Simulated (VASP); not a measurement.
**BaZrSe2S with r2SCAN: from relaxation to properties**

Aim: relax BaZrSe2S, then compute properties on the relaxed cell. The steps: rough relaxation of the start cell, full relaxation (r2SCAN), single point with fields (r2SCAN) and band structure (r2SCAN). The cell is invented: it takes the structure of a Materials Project entry for BaZrSe3 (space group 1 there), with some of its atoms replaced by other elements, volume scaled by an estimate. It may not be a known or stable phase. The atoms of the start are displaced at random from the sites of a Cm cell.

Method: r2SCAN; plane waves and PAW (Ba_sv, Zr_sv, Se, S); invented cell, in VASP 6.6.1.

## (1) The starting structure

Before any relaxation, the start is as follows. The structure is triclinic, space group P1 (No. 1). Conventional cell: a = 5.258 Å, b = 5.267 Å, c = 5.280 Å, α = 89.89°, β = 89.91°, γ = 89.96°. Ba has 4 S at 3.64 to 3.83 Å and 8 Se at 3.67 to 3.78 Å nearest. Nearest to Zr lie 4 Se at 2.52 to 2.77 Å and 2 S at 2.60 to 2.68 Å. Nearest to Se lie 2 Zr at 2.57 to 2.70 Å and 4 Ba at 3.67 to 3.78 Å. Se has 2 Zr at 2.52 to 2.77 Å and 4 Ba at 3.69 to 3.75 Å nearest. Nearest to S lie 2 Zr at 2.60 to 2.68 Å and 4 Ba at 3.64 to 3.83 Å. It derives from BaZrSe3. it takes the structure of a Materials Project entry for BaZrSe3 (space group 1 there), with some of its atoms replaced by other elements, volume scaled by an estimate. Farther neighbours and most contacts between anions are not listed.

Structure file:

```cif
data_structure
_symmetry_space_group_name_H-M 'P1'
_symmetry_Int_Tables_number 1
_cell_length_a 5.2579
_cell_length_b 5.2668
_cell_length_c 5.2798
_cell_angle_alpha 89.891
_cell_angle_beta 89.914
_cell_angle_gamma 89.961
_cell_volume 146.21
loop_
_atom_site_label
_atom_site_type_symbol
_atom_site_symmetry_multiplicity
_atom_site_Wyckoff_symbol
_atom_site_fract_x
_atom_site_fract_y
_atom_site_fract_z
_atom_site_occupancy
Ba1 Ba 1 a 0.99952 0.99984 0.99613 1
Zr1 Zr 1 a 0.47708 0.48964 0.47456 1
Se1 Se 1 a 0.48905 0.00190 0.50043 1
Se2 Se 1 a 0.49273 0.50106 0.99805 1
S1 S 1 a 0.98430 0.50988 0.51219 1
```

## (2) Rough relaxation of the start cell

The start is only an estimate, so a cheap relaxation brings it near a minimum before any careful run. r2SCAN adds the kinetic-energy density, costs more than a GGA and is run with LASPH.

INCAR reads:

```
SYSTEM = BaZrSe2S
PREC = Normal
ENCUT = 400
EDIFF = 1E-05
NELM = 60
ISMEAR = -1
SIGMA = 0.05
LREAL = .FALSE.
ALGO = Normal
METAGGA = R2SCAN
LASPH = .TRUE.
NBANDS = 26
LORBIT = 11
LWAVE = .FALSE.
LCHARG = .FALSE.
KPAR = 2
IBRION = 2
NSW = 40
ISIF = 3
EDIFFG = -0.04
```

POSCAR reads:

```
BaZrSe2S
1.0
    5.2578540000      0.0000000000      0.0000000000
    0.0035560000      5.2668130000      0.0000000000
    0.0079060000      0.0099980000      5.2798100000
Ba Zr Se S
1 1 2 1
Direct
    0.9995230000      0.9998390000      0.9961320000
    0.4770820000      0.4896360000      0.4745550000
    0.4890520000      1.0018970000      0.5004280000
    0.4927290000      0.5010630000      0.9980480000
    0.9843010000      0.5098780000      0.5121900000
```

KPOINTS reads:

```
Automatic mesh
0
Gamma
3 3 3
0 0 0
```

The projector-augmented-wave data sets are Ba_sv, Zr_sv, Se and S (PBE family, release 64).

The run is started by

```bash
$ mpirun -np 2 vasp_std
```

What it wrote:

```text
[banner, memory and clock lines left out]
running    2 mpi-ranks, on    1 nodes
 distrk:  each k-point on    1 cores,    2 groups
 distr:  one band on    1 cores,    1 groups

 POSCAR found type information on POSCAR BaZrSeS
 POSCAR found :  4 types and       5 ions
|                                                                             |
|               ----> ADVICE to this user running VASP <----                  |
|                                                                             |
|     You enforced a specific xc type in the INCAR file but a different       |
|     [... a line on the potential file left out ...]
|     I HOPE YOU KNOW WHAT YOU ARE DOING!                                     |
|                                                                             |

 LDA part: xc-table for (None), standard interpolation
 POSCAR, INCAR and KPOINTS ok, starting setup
 FFT: planning ... GRIDC
 FFT: planning ... GRID_SOFT
 FFT: planning ... GRID
 WAVECAR not read
 entering main loop
       N       E                     dE             d eps       ncg     rms          rms(c)
DAV:   1     0.192687510759E+03    0.19269E+03   -0.16623E+04   728   0.115E+03
DAV:   2    -0.866800719454E+02   -0.27937E+03   -0.27385E+03   928   0.278E+02
DAV:   3    -0.107953830509E+03   -0.21274E+02   -0.21213E+02  1224   0.702E+01
DAV:   4    -0.108941300132E+03   -0.98747E+00   -0.98469E+00  1102   0.120E+01
DAV:   5    -0.108981414191E+03   -0.40114E-01   -0.40110E-01  1136   0.172E+00    0.155E+01
DAV:   6    -0.951880207150E+02    0.13793E+02   -0.96348E+00  1104   0.177E+01    0.638E+00
DAV:   7    -0.951845817400E+02    0.34390E-02   -0.14899E+00   912   0.620E+00    0.301E+00
DAV:   8    -0.952157908249E+02   -0.31209E-01   -0.25921E-01   914   0.251E+00    0.131E+00
DAV:   9    -0.952123917708E+02    0.33991E-02   -0.67037E-02   912   0.136E+00    0.267E-01
DAV:  10    -0.952132674863E+02   -0.87572E-03   -0.60081E-03  1200   0.375E-01    0.185E-01
DAV:  11    -0.952138137972E+02   -0.54631E-03   -0.75731E-04   928   0.190E-01    0.478E-02
DAV:  12    -0.952138430380E+02   -0.29241E-04   -0.69489E-05  1000   0.510E-02    0.250E-02
DAV:  13    -0.952138569444E+02   -0.13906E-04   -0.27727E-05   688   0.315E-02    0.135E-02
DAV:  14    -0.952138571818E+02   -0.23740E-06   -0.26794E-06   448   0.108E-02
   1 F= -.95213857E+02 E0= -.95213853E+02  d E =-.952139E+02
 curvature:   0.00 expect dE= 0.000E+00 dE for cont linesearch  0.000E+00
 trial: gam= 0.00000 g(F)=  0.151E-01 g(S)=  0.275E+00 ort = 0.000E+00 (trialstep = 0.100E+01)
 search vector abs. value=  0.290E+00
 bond charge predicted
       N       E                     dE             d eps       ncg     rms          rms(c)
DAV:   1    -0.961475580449E+02   -0.93370E+00   -0.43820E+01   744   0.435E+01    0.755E+00
DAV:   2    -0.955560688951E+02    0.59149E+00   -0.20390E+00   804   0.915E+00    0.310E+00
DAV:   3    -0.953413599145E+02    0.21471E+00   -0.70377E-01   952   0.534E+00    0.145E+00
DAV:   4    -0.953499122058E+02   -0.85523E-02   -0.10240E-01  1072   0.146E+00    0.708E-01
DAV:   5    -0.953518873165E+02   -0.19751E-02   -0.12792E-02  1168   0.650E-01    0.450E-01
DAV:   6    -0.953533150243E+02   -0.14277E-02   -0.23852E-03  1176   0.303E-01    0.103E-01
DAV:   7    -0.953533904531E+02   -0.75429E-04   -0.40849E-04  1184   0.117E-01    0.395E-02
DAV:   8    -0.953533986879E+02   -0.82348E-05   -0.41985E-05   840   0.366E-02
   2 F= -.95353399E+02 E0= -.95353395E+02  d E =-.139542E+00
[... from here on, the cycles between the ionic steps are left out ...]
   3 F= -.95355413E+02 E0= -.95355410E+02  d E =-.141556E+00
   4 F= -.95380495E+02 E0= -.95380492E+02  d E =-.250815E-01
   5 F= -.95380643E+02 E0= -.95380640E+02  d E =-.252297E-01
   6 F= -.95387367E+02 E0= -.95387365E+02  d E =-.672378E-02
   7 F= -.95390077E+02 E0= -.95390076E+02  d E =-.943428E-02
   8 F= -.95391276E+02 E0= -.95391275E+02  d E =-.106333E-01
   9 F= -.95395241E+02 E0= -.95395240E+02  d E =-.396455E-02
  10 F= -.95398474E+02 E0= -.95398473E+02  d E =-.719770E-02
  11 F= -.95401737E+02 E0= -.95401737E+02  d E =-.326364E-02
  12 F= -.95403284E+02 E0= -.95403284E+02  d E =-.481071E-02
  13 F= -.95404524E+02 E0= -.95404524E+02  d E =-.123952E-02
  14 F= -.95404912E+02 E0= -.95404912E+02  d E =-.162762E-02
  15 F= -.95405881E+02 E0= -.95405881E+02  d E =-.968860E-03
  16 F= -.95406577E+02 E0= -.95406576E+02  d E =-.166446E-02
  17 F= -.95407505E+02 E0= -.95407504E+02  d E =-.928035E-03
  18 F= -.95408935E+02 E0= -.95408934E+02  d E =-.235797E-02
  19 F= -.95409692E+02 E0= -.95409692E+02  d E =-.757511E-03
  20 F= -.95409733E+02 E0= -.95409733E+02  d E =-.798309E-03
 curvature:  -0.99 expect dE=-0.667E-03 dE for cont linesearch -0.920E-06
 trial: gam= 0.57879 g(F)=  0.223E-03 g(S)=  0.450E-03 ort = 0.419E-04 (trialstep = 0.102E+01)
 search vector abs. value=  0.135E-02
 bond charge predicted
       N       E                     dE             d eps       ncg     rms          rms(c)
DAV:   1    -0.954101002051E+02   -0.36645E-03   -0.10011E-01   728   0.181E+00    0.198E-01
DAV:   2    -0.954103465676E+02   -0.24636E-03   -0.41803E-03   906   0.376E-01    0.893E-02
DAV:   3    -0.954102227659E+02    0.12380E-03   -0.33123E-04  1008   0.117E-01    0.357E-02
DAV:   4    -0.954102170186E+02    0.57473E-05   -0.96276E-05  1096   0.543E-02
  21 F= -.95410217E+02 E0= -.95410217E+02  d E =-.484160E-03
 trial-energy change:   -0.000484  1 .order   -0.000465   -0.000708   -0.000223
 step:   1.4809(harm=  1.4809)  dis= 0.00594  next Energy=   -95.410249 (dE=-0.516E-03)
 reached required accuracy - stopping structural energy minimisation
```

Run time: 9.5 min. Hardware: 2 MPI ranks of AMD EPYC 7R43, shared host; peak memory 0.33 GiB.

The logs omit lines about the potential files and the build; timing stands in the text.

From OUTCAR (step 2):

```text
ion  position               nearest neighbor table
   1  1.000  1.000  0.996-   5 3.64   3 3.67   4 3.69   4 3.70   5 3.70   3 3.71   4 3.74   4 3.75
                             5 3.75   3 3.75
   2  0.477  0.490  0.475-   4 2.52   3 2.57   5 2.60   5 2.68   3 2.70   4 2.77
   3  0.489  0.002  0.500-   2 2.57   2 2.70   1 3.67   1 3.71   1 3.75
   4  0.493  0.501  0.998-   2 2.52   2 2.77   1 3.69   1 3.70   1 3.74   1 3.75
   5  0.984  0.510  0.512-   2 2.60   2 2.68   1 3.64   1 3.70   1 3.75

  LATTYP: Found a triclinic cell.
 ALAT       =     7.4568573792
 B/A-ratio  =     0.7051032000
 C/A-ratio  =     0.9991525413
 COS(alpha) =     0.0005838505
 COS(beta)  =     0.5012229186
 COS(gamma) =     0.7061634322

 Subroutine GETGRP returns: Found  1 space group operations
 (whereof  1 operations were pure point group operations)

The static configuration has the point symmetry C_1 .

 Found     14 irreducible k-points:

   k-points           NKPTS =     14   k-points in BZ     NKDIM =     14   number of bands    NBANDS=     26

   dimension x,y,z NGX =    28 NGY =   28 NGZ =   28
   dimension x,y,z NGXF=    56 NGYF=   56 NGZF=   56

   ENCUT  =  400.0 eV  29.40 Ry    5.42 a.u.   8.57  8.59  8.61*2*pi/ulx,y,z

   NELECT =      40.0000    total number of electrons

 k-points in reciprocal lattice and weights: Automatic mesh
   0.00000000  0.00000000  0.00000000       0.037
   0.33333333 -0.00000000 -0.00000000       0.074
   0.00000000  0.33333333  0.00000000       0.074
   0.33333333  0.33333333  0.00000000       0.074
  -0.33333333  0.33333333  0.00000000       0.074
   0.00000000  0.00000000  0.33333333       0.074
   0.33333333 -0.00000000  0.33333333       0.074
  -0.33333333  0.00000000  0.33333333       0.074
   0.00000000  0.33333333  0.33333333       0.074
[...]
0.33333333 -0.33333333  0.33333333       0.074
  -0.33333333 -0.33333333  0.33333333       0.074

 average (electrostatic) potential at core
       1 -41.5978       2 -86.1622       3 -57.9745       4 -57.9820       5 -89.8596

 E-fermi :   3.8414

 k-point     1 :       0.0000    0.0000    0.0000
  band No.  band energies     occupation
    ...
     16       2.1104      2.00000
     17       2.3617      2.00000
     18       2.5443      2.00000
     19       2.8154      2.00000
     20       2.8804      2.00000
     21       4.4674      0.00001
     22       4.6027      0.00000
     23       4.9559      0.00000
     24       6.0227      0.00000
     25       6.0824      0.00000
    ...

 k-point     2 :       0.3333   -0.0000   -0.0000
  band No.  band energies     occupation
    ...
     16       1.2412      2.00000
     17       1.4876      2.00000
     18       1.6780      2.00000
     19       2.4569      2.00000
     20       2.6439      2.00000
     21       4.6764      0.00000
     22       5.7690      0.00000
     23       6.0865      0.00000
     24       6.3948      0.00000
     25       7.2076      0.00000
    ...

 k-point     3 :       0.0000    0.3333    0.0000
  band No.  band energies     occupation
    ...
     16       1.4645      2.00000
     17       1.6281      2.00000
     18       1.6793      2.00000
     19       2.3433      2.00000
     20       2.6532      2.00000
     21       4.8456      0.00000
     22       5.5969      0.00000
     23       5.9347      0.00000
     24       6.4480      0.00000
     25       7.1971      0.00000
    ...

  Total       -0.0712428     -0.0889063     -0.0514295      0.0046718     -0.0036288      0.0094534
  in kB       -0.8108463     -1.0118827     -0.5853423      0.0531714     -0.0413008      0.1075928
  external PRESSURE =      -0.8026904 kB  Pullay stress =       0.0000000 kB

  energy-cutoff  :      400.00
  volume of cell :      140.77
      direct lattice vectors                 reciprocal lattice vectors
     4.983758570  0.003579861  0.009730946     0.200653289 -0.000271436 -0.000676008
     0.007185805  5.299176270  0.005131601    -0.000134499  0.188709279 -0.000538976
     0.017978599  0.015236788  5.330306143    -0.000366181 -0.000181179  0.187608238

 POSITION                                       TOTAL-FORCE (eV/Angst)
 -----------------------------------------------------------------------------------
      4.94806      5.26124      5.23638         0.001992     -0.017182     -0.017882
      2.32753      2.56482      2.52843        -0.002446      0.009617      0.004857
      2.52696      0.01353      2.73834         0.001491      0.003650     -0.006908
      2.51172      2.71838      5.32182         0.008879      0.001849     -0.002245
      4.92382      2.76760      2.77805        -0.009917      0.002065      0.022178
 -----------------------------------------------------------------------------------
    total drift:                                0.001075      0.002783     -0.003599

  FREE ENERGIE OF THE ION-ELECTRON SYSTEM (eV)
  ---------------------------------------------------
  free  energy   TOTEN  =       -95.4102170186 eV

  energy  without entropy=      -95.4102165851  energy(sigma->0) =      -95.41021680

 reached required accuracy - stopping structural energy minimisation

 total charge
# of ion       s       p       d       tot
------------------------------------------
    1        2.000   5.617   0.170   7.787
    2        2.165   6.012   1.431   9.607
    3        1.439   2.523   0.015   3.976
    4        1.439   2.522   0.015   3.975
    5        1.321   2.475   0.000   3.796
--------------------------------------------------
tot          8.363  19.149   1.629  29.142

[... 3 further parts left out ...]
```

CONTCAR:

```
BaZrSe2S
   1.00000000000000
     4.9837585698969002    0.0035798614709926    0.0097309463969475
     0.0071858048573936    5.2991762697342670    0.0051316008066391
     0.0179785994292179    0.0152367875983658    5.3303061430579772
  Ba              Zr              Se              S
     1     1     2     1
Direct
     0.9878762439652391    0.9893564667518827    0.9796234643886139
     0.4646218017591571    0.4823296456163023    0.4730367449145481
     0.5051871005643918    0.0007371623674592    0.5128073305694374
     0.4996497423874470    0.5097776296631029    0.9970055575552768
     0.9853521113237718    0.5201120956012539    0.5188799025721222
```

The gap is read on the k-mesh alone, so it is an upper bound where the band edges lie off the mesh. Harder data sets than Ba_sv exist (the GW ones), and pressures, volumes and forces can shift noticeably with them. This relaxation is a rough one on cheap settings, only to bring the start near its minimum. The PAW data sets were made with PBE, which is usual practice but a small mismatch for other functionals.

Relaxation path:

| step | energy less that of the first step (eV) | largest force (eV/Å) | pressure (GPa) | volume (Å³) |
| --- | --- | --- | --- | --- |
| 1 | 0.0000 | 0.2994 | -2.34 | 146.21 |
| 2 | -0.1395 | 0.2449 | 1.64 | 137.26 |
| 3 | -0.1416 | 0.2418 | 1.17 | 138.14 |
| 4 | -0.1666 | 0.2745 | 0.05 | 140.39 |
| 5 | -0.1668 | 0.2651 | 0.11 | 140.23 |
| 6 | -0.1735 | 0.1937 | -0.16 | 140.84 |
| 7 | -0.1762 | 0.1604 | -0.80 | 142.30 |
| 8 | -0.1774 | 0.1230 | -0.59 | 141.78 |
| 9 | -0.1814 | 0.1385 | -0.35 | 141.28 |
| 10 | -0.1846 | 0.2245 | 0.21 | 140.21 |
| 11 | -0.1879 | 0.1391 | 0.17 | 140.19 |
| 12 | -0.1894 | 0.0878 | 0.13 | 140.17 |
| 13 | -0.1907 | 0.0850 | -0.04 | 140.49 |
| 14 | -0.1911 | 0.0832 | -0.22 | 140.82 |
| 15 | -0.1920 | 0.0757 | -0.13 | 140.59 |
| 16 | -0.1927 | 0.0835 | 0.12 | 140.10 |
| 17 | -0.1936 | 0.0690 | 0.13 | 140.12 |
| 18 | -0.1951 | 0.0621 | 0.15 | 140.18 |
| 19 | -0.1958 | 0.0510 | -0.05 | 140.69 |
| 20 | -0.1959 | 0.0462 | -0.13 | 140.92 |
| 21 | -0.1964 | 0.0249 | -0.08 | 140.77 |

| cell as run | before | after | change |
| --- | --- | --- | --- |
| a (Å) | 5.258 | 4.984 | -5.2 % |
| b (Å) | 5.267 | 5.299 | +0.6 % |
| c (Å) | 5.280 | 5.330 | +1.0 % |
| α (°) | 89.89 | 89.78 | -0.1 % |
| β (°) | 89.91 | 89.69 | -0.2 % |
| γ (°) | 89.96 | 89.88 | -0.1 % |
| volume (Å³/atom) | 29.24 | 28.15 | -3.7 % |

The atoms that moved most (Å, as changes of fractional coordinates times the final cell):

| atom | dx | dy | dz | length |
| --- | --- | --- | --- | --- |
| Ba1 | -0.058 | -0.056 | -0.088 | 0.120 |
| Se3 | 0.081 | -0.006 | 0.066 | 0.104 |
| Zr2 | -0.062 | -0.039 | -0.008 | 0.074 |
| S5 | 0.005 | 0.054 | 0.036 | 0.065 |
| Se4 | 0.035 | 0.046 | -0.005 | 0.058 |

Final coordinates:

```cif
data_structure
_symmetry_space_group_name_H-M 'P 1'
_symmetry_Int_Tables_number 1
_cell_length_a 4.9838
_cell_length_b 5.2992
_cell_length_c 5.3304
_cell_angle_alpha 89.780
_cell_angle_beta 89.695
_cell_angle_gamma 89.881
_cell_volume 140.77
loop_
_atom_site_label
_atom_site_type_symbol
_atom_site_fract_x
_atom_site_fract_y
_atom_site_fract_z
_atom_site_occupancy
Ba1 Ba 0.98788 0.98936 0.97962 1
Zr2 Zr 0.46462 0.48233 0.47304 1
Se3 Se 0.50519 0.00074 0.51281 1
Se4 Se 0.49965 0.50978 0.99701 1
S5 S 0.98535 0.52011 0.51888 1
```

A gap read on the k-mesh alone can miss the band edges.

This step gave:

| Item | Value |
| --- | --- |
| electrons | 40 |
| bands | 26 |
| irreducible k-points | 14 |
| symmetry operations | 1 |
| free energy (TOTEN) | -95.4102 eV |
| Fermi energy | 3.841 eV |
| pressure | -0.08027 GPa |
| metallic | no |
| valence top at k | 0.3333, 0.3333, 0.3333 |
| conduction bottom at k | 0, 0, 0 |
| least direct gap at k | 0, 0, 0 |
| SCF cycles over all ionic steps | 129 |
| gap on the k-mesh | 1.300 eV |
| least direct gap on the k-mesh | 1.587 eV |

It ends with a largest force of 0.025 eV/Å and a pressure of -0.08 GPa.

(Continued in part 2 of 3.)

[Lines on the potential files, build, host, timing and source positions are cut from VASP's logs without a mark.]

[Logs are printed without paths, hosts, clocks, repeated set-up lines and the standing remarks that a program may print on its own settings, such as how far it seeks lower states.]

[Hosts, paths, dates, database ids (printed as entryN), source tags and the programs' standing remarks are cut or masked in the printed files.]

[A measured line is paired with the nearest computed mode of its activity, which favours agreement.]

[In band tables of VASP the shares of atoms and orbitals are scaled to a sum of 1 inside the atoms' spheres.]
